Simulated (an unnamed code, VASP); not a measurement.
# Cross-check of Te2Mo between VASP and the unnamed code

One calculation is typed for both programs; each brings its own data sets. How far apart do they land? The cell is taken from a series of runs on this material, whose earlier steps may have relaxed, scaled, displaced or heated it; both programs get it as it stands.

Program: the unnamed code. Level of theory: plane waves, with VASP 6.6.1 beside it; r2SCAN and PBE, spin-orbit coupling. Results are calculated unless marked as measured.

## Step 1: Starting point

The cell holds 3 atoms: 1 Mo and 2 Te. Its edges and angles: a = 3.555 Å, b = 3.555 Å, c = 30.400 Å, α = 90.0°, β = 90.0°, γ = 120.0°. Vacuum lies along c.

As a file:

```cif
data_structure
_symmetry_space_group_name_H-M 'P 1'
_symmetry_Int_Tables_number 1
_cell_length_a 3.5552
_cell_length_b 3.5552
_cell_length_c 30.4000
_cell_angle_alpha 90.000
_cell_angle_beta 90.000
_cell_angle_gamma 120.000
_cell_volume 332.76
loop_
_atom_site_label
_atom_site_type_symbol
_atom_site_fract_x
_atom_site_fract_y
_atom_site_fract_z
_atom_site_occupancy
Mo1 Mo 0.33333 0.66667 0.50000 1
Te2 Te 0.66667 0.33333 0.55946 1
Te3 Te 0.66667 0.33333 0.44054 1
```

## Step 2: VASP: single point, r2SCAN

With cell and atoms fixed, the geometry can't cause a difference; cores, projectors, grids and the points listed under the comparison can.

Lines of VASP's logs that name or quote its potential files are left out.

File INCAR:

```
SYSTEM = Te2Mo
PREC = Accurate
ENCUT = 440
EDIFF = 1E-06
NELM = 120
ISMEAR = 0
SIGMA = 0.01
LREAL = .FALSE.
ALGO = Normal
METAGGA = R2SCAN
LASPH = .TRUE.
NBANDS = 19
LORBIT = 11
LWAVE = .FALSE.
LCHARG = .FALSE.
ISIF = 2
LDIPOL = .TRUE.
IDIPOL = 3
DIPOL = 0.5 0.5 0.5
LVHAR = .TRUE.
GGA_COMPAT = .FALSE.
EFERMI = MIDGAP
NELMDL = -8
LMIXTAU = .TRUE.
KPAR = 2
```

File POSCAR:

```
Te2Mo
1.0
    3.5551949043      0.0000000000      0.0000000000
   -1.7775974521      3.0788891025      0.0000000000
    0.0000000000      0.0000000000     30.4000000000
Mo Te
1 2
Direct
    0.3333333333      0.6666666667      0.5000000000
    0.6666666667      0.3333333333      0.5594649961
    0.6666666667      0.3333333333      0.4405350039
```

File KPOINTS:

```
Automatic mesh
0
Gamma
9 9 1
0 0 0
```

PAW data sets: Mo_sv and Te (PBE family, release 64).

Launch:

```bash
mpirun -np 2 vasp_std
```

Numbers of over 12 decimals in the logs are rounded to 6 here.

What it wrote:

```text
[banner, memory and clock lines left out]
running    2 mpi-ranks, on    1 nodes
 distrk:  each k-point on    1 cores,    2 groups
 distr:  one band on    1 cores,    1 groups

 POSCAR found type information on POSCAR MoTe
 POSCAR found :  2 types and       3 ions
|                                                                             |
|               ----> ADVICE to this user running VASP <----                  |
|                                                                             |
|     You enforced a specific xc type in the INCAR file but a different       |
|     [... a line on the potential file left out ...]
|     I HOPE YOU KNOW WHAT YOU ARE DOING!                                     |
|                                                                             |

 LDA part: xc-table for (None), standard interpolation
 POSCAR, INCAR and KPOINTS ok, starting setup
 FFT: planning ... GRIDC
 FFT: planning ... GRID_SOFT
 FFT: planning ... GRID
 WAVECAR not read
 entering main loop
       N       E                     dE             d eps       ncg     rms          rms(c)
DAV:   1     0.544976601433E+02    0.54498E+02   -0.11613E+04   648   0.878E+02
DAV:   2    -0.764016778217E+02   -0.13090E+03   -0.12848E+03   670   0.185E+02
DAV:   3    -0.855761223796E+02   -0.91744E+01   -0.90967E+01   610   0.440E+01
DAV:   4    -0.857473257641E+02   -0.17120E+00   -0.17047E+00   634   0.632E+00
DAV:   5    -0.857498238998E+02   -0.24981E-02   -0.24975E-02   627   0.797E-01
DAV:   6    -0.857498665587E+02   -0.42659E-04   -0.42659E-04   643   0.895E-02
DAV:   7    -0.857498671757E+02   -0.61695E-06   -0.61696E-06   630   0.103E-02
DAV:   8    -0.857498671869E+02   -0.11252E-07   -0.11297E-07   464   0.120E-03    0.163E+01
DAV:   9    -0.823414272231E+02    0.34084E+01   -0.45957E+00   462   0.185E+01    0.567E+00
DAV:  10    -0.807507289727E+02    0.15907E+01   -0.20986E+00   496   0.757E+00    0.337E+00
DAV:  11    -0.807630013377E+02   -0.12272E-01   -0.15028E+00   465   0.660E+00    0.271E+00
DAV:  12    -0.805971518250E+02    0.16585E+00   -0.11312E-01   503   0.198E+00    0.104E+00
DAV:  13    -0.797984589922E+02    0.79869E+00   -0.23112E-01   545   0.384E+00    0.436E-01
DAV:  14    -0.793679590858E+02    0.43050E+00   -0.26165E-02   477   0.160E+00    0.436E-01
[...]
DAV:  70    -0.777672016458E+02    0.51762E-04   -0.38824E-06   615   0.146E-02    0.485E-02
DAV:  71    -0.777671096500E+02    0.91996E-04   -0.30747E-06   456   0.171E-02    0.492E-02
DAV:  72    -0.777672062081E+02   -0.96558E-04   -0.27547E-04   456   0.159E-01    0.491E-02
DAV:  73    -0.777669302040E+02    0.27600E-03   -0.59457E-05   456   0.730E-02    0.515E-02
DAV:  74    -0.777670111474E+02   -0.80943E-04   -0.42417E-06   462   0.221E-02    0.467E-02
DAV:  75    -0.777668350264E+02    0.17612E-03   -0.43871E-05   456   0.702E-02    0.484E-02
DAV:  76    -0.777668497391E+02   -0.14713E-04   -0.11131E-06   407   0.982E-03    0.478E-02
DAV:  77    -0.777668491692E+02    0.56984E-06   -0.26242E-06   424   0.165E-02
   1 F= -.77766849E+02 E0= -.77766849E+02  d E =0.000000E+00
```

OUTCAR, selected parts (step 2):

```text
ion  position               nearest neighbor table
   1  0.333  0.667  0.500-   2 2.74   3 2.74   2 2.74   3 2.74   2 2.74   3 2.74
   2  0.667  0.333  0.559-   1 2.74   1 2.74   1 2.74   3 3.62
   3  0.667  0.333  0.441-   1 2.74   1 2.74   1 2.74   2 3.62

  LATTYP: Found a hexagonal cell.
 ALAT       =     3.5551949043
 C/A-ratio  =     8.5508673415

 Subroutine GETGRP returns: Found 12 space group operations
 (whereof 12 operations were pure point group operations)

The static configuration has the point symmetry D_3h.

 Found     12 irreducible k-points:

   k-points           NKPTS =     12   k-points in BZ     NKDIM =     12   number of bands    NBANDS=     19

   dimension x,y,z NGX =    24 NGY =   24 NGZ =  210
   dimension x,y,z NGXF=    48 NGYF=   48 NGZF=  420

   ENCUT  =  440.0 eV  32.34 Ry    5.69 a.u.   6.08  6.08 51.99*2*pi/ulx,y,z

   NELECT =      26.0000    total number of electrons

 k-points in reciprocal lattice and weights: Automatic mesh
   0.00000000  0.00000000  0.00000000       0.012
   0.11111111 -0.00000000  0.00000000       0.074
   0.22222222 -0.00000000  0.00000000       0.074
   0.33333333 -0.00000000  0.00000000       0.074
   0.44444444 -0.00000000  0.00000000       0.074
   0.11111111  0.11111111  0.00000000       0.074
   0.22222222  0.11111111  0.00000000       0.148
   0.33333333  0.11111111  0.00000000       0.148
   0.44444444  0.11111111  0.00000000       0.074
   0.22222222  0.22222222  0.00000000       0.074
   0.33333333  0.22222222  0.00000000       0.148
   0.33333333  0.33333333  0.00000000       0.025

 dipolmoment           0.000000      0.000000     -0.000000 electrons x Angstroem

 average (electrostatic) potential at core
       1 -88.8150       2-101.1643       3-101.1643

 E-fermi :  -1.5805

 k-point     1 :       0.0000    0.0000    0.0000
  band No.  band energies     occupation
    ...
      9      -3.9275      2.00000
     10      -3.9275      2.00000
     11      -3.1341      2.00000
     12      -3.1341      2.00000
     13      -2.6278      2.00000
     14       1.0025      0.00000
     15       1.0025      0.00000
     16       1.2933      0.00000
     17       1.2933      0.00000
     18       2.5057      0.00000
    ...

 k-point     2 :       0.1111   -0.0000    0.0000
  band No.  band energies     occupation
    ...
      9      -4.3036      2.00000
     10      -3.7876      2.00000
     11      -3.3605      2.00000
     12      -3.0202      2.00000
     13      -2.6547      2.00000
     14       0.4481      0.00000
     15       0.4816      0.00000
     16       0.9370      0.00000
     17       1.1482      0.00000
     18       2.7453      0.00000
    ...

 k-point     3 :       0.2222   -0.0000    0.0000
  band No.  band energies     occupation
    ...
      9      -5.0132      2.00000
     10      -3.8487      2.00000
     11      -3.4131      2.00000
     12      -3.2850      2.00000
     13      -2.8735      2.00000
     14      -0.4348      0.00000
     15       0.1476      0.00000
     16       0.2344      0.00000
     17       1.4061      0.00000
     18       3.2647      0.00000
    ...

  Total        0.0265996      0.0265996     -0.5783444      0.0000000      0.0000000      0.0000000
  in kB        0.1280720      0.1280720     -2.7846208      0.0000000      0.0000000      0.0000000
  external PRESSURE =      -0.8428256 kB  Pullay stress =       0.0000000 kB

  energy-cutoff  :      440.00
  volume of cell :      332.76
      direct lattice vectors                 reciprocal lattice vectors
     3.555194904  0.000000000  0.000000000     0.281278531  0.162396236  0.000000000
    -1.777597452  3.078889102  0.000000000     0.000000000  0.324792471  0.000000000
     0.000000000  0.000000000 30.400000000     0.000000000  0.000000000  0.032894737

 POSITION                                       TOTAL-FORCE (eV/Angst)
 -----------------------------------------------------------------------------------
     -0.00000      2.05259     15.20000         0.000000     -0.000000      0.000000
      1.77760      1.02630     17.00774        -0.000000      0.000000     -0.201347
      1.77760      1.02630     13.39226        -0.000000      0.000000      0.201347
 -----------------------------------------------------------------------------------
    total drift:                                0.000001     -0.000001     -0.000000

  FREE ENERGIE OF THE ION-ELECTRON SYSTEM (eV)
  ---------------------------------------------------
  free  energy   TOTEN  =       -77.7668491692 eV

  energy  without entropy=      -77.7668491692  energy(sigma->0) =      -77.76684917

 vacuum level on the upper side and lower side of the slab         2.925         2.925

 total charge
# of ion       s       p       d       tot
------------------------------------------
    1        2.244   6.144   3.926  12.314
    2        1.389   2.014   0.060   3.463
    3        1.389   2.014   0.060   3.463
--------------------------------------------------
tot          5.022  10.171   4.046  19.240

[... 3 further parts left out ...]
```

This run has no spin polarisation, so a moment on Mo, if there is one, isn't seen.

## Step 3: unnamed code: single point, r2SCAN

The unnamed code runs on its PAW soft_1 files.

The same cell, functional and mesh now go to the unnamed code, which takes its cutoff from its data sets.

File input.yaml:

```yaml
crystal:
  lattice:
    - [3.5551949043, 0.0, 0.0]
    - [-1.7775974521, 3.0788891025, 0.0]
    - [0.0, 0.0, 30.4]
  atoms:
    - { symbol: Mo, position: [0.3333333333, 0.6666666667, 0.5] }
    - { symbol: Te, position: [0.6666666667, 0.3333333333, 0.5594649961] }
    - { symbol: Te, position: [0.6666666667, 0.3333333333, 0.4405350039] }
  periodic: [true, true, false]
kpoints:
  mp_grid: { grid: [9, 9, 1] }
  band_path:
    path: [[0.0, 0.0, 0.0], [0.5, 0.0, 0.0], [0.3333333333, 0.3333333333, 0.0]]
    npoints: 1
hamiltonian:
  xc: r2scan
  pseudopotentials: { kind: paw, paw: { folder: "./paw" } }
scf:
  occupations: { method: fixed }
  n_extra_bands: 5
output:
  eigenvalues: true
  forces: true
  stress: true
```

Launch:

```bash
dft run input.yaml --threads 3 --pin off --max-ram 92160MiB --backend cuda --events-out ev --progress --plain --runs-dir out --devices 1 --max-vram 13GiB
```

What it wrote:

```text
scf.n_extra_bands = 5 over 23 filled bands (N_el = 46.0): the run solves 28 bands
GPUs: using 1 of 1 available (devices: 1).
Engine: dft, x86_64-unknown-linux-gnu
Pseudopotentials: kind: paw
Pseudopotential: Mo, paw, valence charge 14, recommended cutoff 500 eV (meta_gga), <dir>
Pseudopotential: Te, paw, valence charge 16, recommended cutoff 500 eV (meta_gga), <dir>
Functional definition: r2SCAN
  parameter k0 = 0.174
  parameter k1 = 0.065
  parameter a1 = 4.9479
  exchange = r2scan_x(k0 = k0, k1 = k1, a1 = a1)
  correlation = r2scan_c
device memory: the entry about to start is reckoned to put 3.1 GiB on a device that reports 33.3 GiB free (of which the cap on the GPU budget leaves the run 13.0 GiB)
GPU FFT provider: cuFFT
GPU libraries: cuBLAS 13.8.2, cuFFT 12.4.0, cuSOLVER 12.3.4
Crystal: 3 atoms, lattice volume = 332.760 Å³
Basis set: ecut = 500 eV, 8523 PW (Γ), exchange–correlation on 108×108×900 points (64 copies of the dense FFT grid, shifted against one another)
Bands: 28, of which v1, the nominal top of the filled ones, is band 23 counted from 1 (22 counted from 0)
Symmetry: 12 space group operations
Space group: P-6m2 (ITA 187), of the structure as read, at distance tolerance 6.9e-5 Å
k-points: 12 of 81 (time reversal used)
Non-local potential: Mo, projectors of the file, l = 0: 3, l = 1: 2, l = 2: 2, l = 3: 1
Non-local potential: Te, projectors of the file, l = 0: 2, l = 1: 2, l = 2: 2, l = 3: 1
PAW form: soft (Blöchl's): semilocal exchange-correlation on the pseudo side does not see the compensation charge
PAW frozen core: Mo, regenerated for the run's functional (the file was generated under x = pbe(κ = 0.804, μ = 0.219515), c = pbe(β = 0.066725))
PAW frozen core: Te, regenerated for the run's functional (the file was generated under x = pbe(κ = 0.804, μ = 0.219515), c = pbe(β = 0.066725))
PAW one-centre angular grid: Mo, 590 points (default); XC on 160 Gauss nodes
PAW one-centre angular grid: Te, 590 points (default); XC on 160 Gauss nodes
Initial density: superposition of atomic densities (neutral atoms: chi_scale 0, normalization atom)
Initial wavefunctions: pseudopotential atomic-orbital guess
GPU buffer pool allocated for 164025 grid points (all kernels)
GPU transforms: local potential: pruned to the plane-wave sphere, on 25×25×225; band sums: pruned to the plane-wave sphere, on 27×27×225
Functional: x = r2scan, c = r2scan; τ floored in thin density (d = 2e-4 eV/Å³)
SCF iter   1: F=—  HF=-18958.777218 eV  |F-HF|=—  |Δ(HF+E_count)|=         —  Δρ=2.52e-2  dr2=2.99e0  dr2_τ=1.28e-1  ethr=3.10e-3  ⟨swp⟩=6.7  Hψ=1612  notcnv=0  defer=33
preconditioner: auto → Resta (q_TF=auto, 1.962 Å⁻¹)  ε∞=2.2  [insulator: Δε(μ)=1.153 eV  Ē_g=7.995 eV  n_scr=18 (ndim 8)  ℏωp=8.6 eV  f_vac=0.739  ε∞_Penn≈2.2  vacuum switching on, ρ_ref=4.6e-3 e/Å³]
SCF iter   2: F=—  HF=-18958.681281 eV  |F-HF|=—  |Δ(HF+E_count)|=   9.59e-2  Δρ=1.78e-2  dr2=3.97e0  dr2_τ=3.43e-1  ethr=3.10e-3  ⟨swp⟩=4.3  Hψ=916  notcnv=0  defer=36
SCF iter   3: F=—  HF=-18958.301589 eV  |F-HF|=—  |Δ(HF+E_count)|=   3.80e-1  Δρ=9.59e-3  dr2=4.18e-1  dr2_τ=1.67e-2  ethr=3.10e-3  ⟨swp⟩=4.0  Hψ=681  notcnv=0  defer=34
SCF iter   4: F=—  HF=-18958.275754 eV  |F-HF|=—  |Δ(HF+E_count)|=   2.58e-2  Δρ=3.26e-3  dr2=2.83e-2  dr2_τ=9.34e-4  ethr=9.09e-4  ⟨swp⟩=3.0  Hψ=591  notcnv=0  defer=35
SCF iter   5: F=—  HF=-18958.279483 eV  |F-HF|=—  |Δ(HF+E_count)|=   3.73e-3  Δρ=5.44e-4  dr2=5.63e-4  dr2_τ=8.24e-5  ethr=6.15e-5  ⟨swp⟩=4.0  Hψ=750  notcnv=0  defer=36
SCF iter   6: F=—  HF=-18958.279798 eV  |F-HF|=—  |Δ(HF+E_count)|=   3.15e-4  Δρ=1.18e-4  dr2=4.81e-5  dr2_τ=4.89e-6  ethr=1.22e-6  ⟨swp⟩=4.0  Hψ=775  notcnv=0  defer=36
SCF iter   7: F=—  HF=-18958.279972 eV  |F-HF|=—  |Δ(HF+E_count)|=   1.74e-4  Δρ=2.42e-5  dr2=2.58e-6  dr2_τ=1.28e-7  ethr=1.05e-7  ⟨swp⟩=3.2  Hψ=632  notcnv=0  defer=35
SCF iter   8: F=—  HF=-18958.279979 eV  |F-HF|=—  |Δ(HF+E_count)|=   6.86e-6  Δρ=4.37e-6  dr2=1.02e-7  dr2_τ=2.46e-9  ethr=5.61e-9  ⟨swp⟩=3.6  Hψ=676  notcnv=0  defer=36
SCF iter   9: F=-18958.279980 eV  HF=-18958.279980 eV  |F-HF|=5.12e-9  |Δ(HF+E_count)|=   1.84e-7  Δρ=1.00e-6  dr2=3.11e-9  dr2_τ=3.47e-10  ethr=2.17e-10  ⟨swp⟩=24.4  Hψ=3133  notcnv=0
SCF 1 converged in 9 iterations: F = -18958.279980 eV  dr2 = 3.11e-9
  greatest PAW one-centre occupation: 0.999 electrons in one spin orbital (limit 2), on the Mo atom at site 0 (counted from 0), in its partial waves of l = 0
device memory: the entry about to start is reckoned to put 2.2 GiB on a device that reports 28.5 GiB free (of which the cap on the GPU budget leaves the run 13.0 GiB)
NSCF: frozen V_eff on 3 k-points
SCF converged after 9 iterations
Free energy (F): -18958.279980 eV
Harris-Foulkes:  -18958.279980 eV  (|F-HF|=5.12e-9)
Internal energy: -18958.279980 eV  (E = F + TS)
E sigma→0 (E₀):  -18958.279980 eV
Fermi energy:    -5.014598 eV
--- Per-component energies (eV) ---
  E_band       = -1400.694827
  E_kinetic    = 764.441455
  E_local      = -104846.146834  (includes V_loc(G=0)·N_el)
  E_nonlocal   = 282.047996
  E_hartree    = 51905.818906
  E_xc         = -396.196625
  E_vxc        = -461.141034  (∫ρ·V_xc dr)
  E_paw        = -12621.531873  (= ΣΔE_a)
  E_vpaw       = -980.915987  (= ΣTr[D̂ρ^β])
  E_aug_tail   = 0.000063  (compensation charges beyond the density's cutoff)
  E_vtau       = 29.389378  (kinetic-family band-sum trace: ∫τ·v_τ [+ j·A + Jᵃ·Aᵃ] dr)
  E_ewald      = 45952.938387
  E_core_change = 0.348546  (= ΣΔE_core)
  E_smearing   = -0.000000  (= −TS)
  E_closure    = -0.000000  (closes the sum)
  Σ components = -18958.279980   (vs F -18958.279980, Δ=0.00e0)
--- Forces (eV/Å), atoms counted from 1 ---
  atom   1  Mo     0.00000000     0.00000000     0.00000000
  atom   2  Te     0.00000000    -0.00000000    -0.23122068
  atom   3  Te     0.00000000    -0.00000000     0.23122068
  max |Σ_I F_I| component: 1.85e-17 eV/Å
--- 2D stress c σ (N/m, compression-positive) ---
       -0.248392       0.000000       0.000000
        0.000000      -0.248392       0.000000
        0.000000       0.000000       0.000000
  P = ½ c Tr σ = -0.2484 N/m
--- Band table (eV; the first three rows and the last of 12) ---
  k-point 0: bands = [... 19 lower, -6.7770, -5.9858, -5.9858, -5.4868, -1.8616 (-1.8616°), -1.8616 (-1.8616°), -1.5726, -1.5726, ... 1 higher]
  k-point 1: bands = [... 19 lower, -6.6378, -6.2118, -5.8780, -5.5144, -2.4146, -2.3805, -1.9283, -1.7174, ... 1 higher]
  k-point 2: bands = [... 19 lower, -6.6995, -6.2652, -6.1532, -5.7328, -3.2955, -2.7107, -2.6302, -1.4621, ... 1 higher]
  k-point 11: bands = [... 19 lower, -8.1310, -8.1168, -6.9029, -5.0146, -3.8614, -3.0088, -2.3909, -0.7870, ... 1 higher]
  ° read free of the cell's end (the report's vacuum.weakly_bound_levels)
```

The job ended after 23 s (1 × NVIDIA H100 80GB HBM3 (shared by up to 6 runs) with 3 threads of AMD EPYC 7R13 (Zen 3), shared host; peak memory 1.4 GiB).

Reading the cycles: dr2 is the Hartree energy of the density residual (eV), the measure of convergence; HF is the Harris–Foulkes estimate of the energy, which meets the free energy F at convergence.

## Step 4: Differences

Known differences besides the potentials themselves: VASP keeps PBE cores, the unnamed code makes them for the functional; fixed occupations in the unnamed code, narrow Gaussian smearing in VASP; the unnamed code cuts the interaction across the vacuum, VASP repeats the sheet with a dipole correction (LDIPOL); the data sets hold 46 valence electrons in the unnamed code (on its PAW soft_1 files) and 26 in VASP; the cutoff is 500 eV in the unnamed code and 440 eV in VASP. Total energies have different zeros and are not compared.

Compared:

```
              quantity  unnamed  VASP  difference
gap on the k mesh (eV)   1.153  1.155      -0.002
```

Forces (eV/Å; atoms numbered as in POSCAR):

```
atom       unnamed x, y, z          VASP x, y, z
 Mo1   0.000, 0.000, 0.000   0.000, 0.000, 0.000
 Te2  0.000, 0.000, -0.231  0.000, 0.000, -0.201
 Te3   0.000, 0.000, 0.231   0.000, 0.000, 0.201
```

The forces differ by 14 meV/Å r.m.s., which is 14.8 % of the r.m.s. force of 0.095 eV/Å (both taken over all components). A gap on the mesh is an upper bound, since the band edges may lie between its points. VASP's last cycles still show a density residual of 5e-03, so its state may not be settled. Where the cell holds vacuum, a pressure given here is an average over it and none of the material.

(Continued in part 2 of 2.)

[Lines on the potential files, build, host, timing and source positions are cut from VASP's logs without a mark.]

[Logs are printed without paths, hosts, clocks, repeated set-up lines and the standing remarks that a program may print on its own settings, such as how far it seeks lower states.]

[Hosts, paths, dates, database ids (printed as entryN), source tags and the programs' standing remarks are cut or masked in the printed files.]

[VASP runs that did not converge can be left out without a line of their own.]
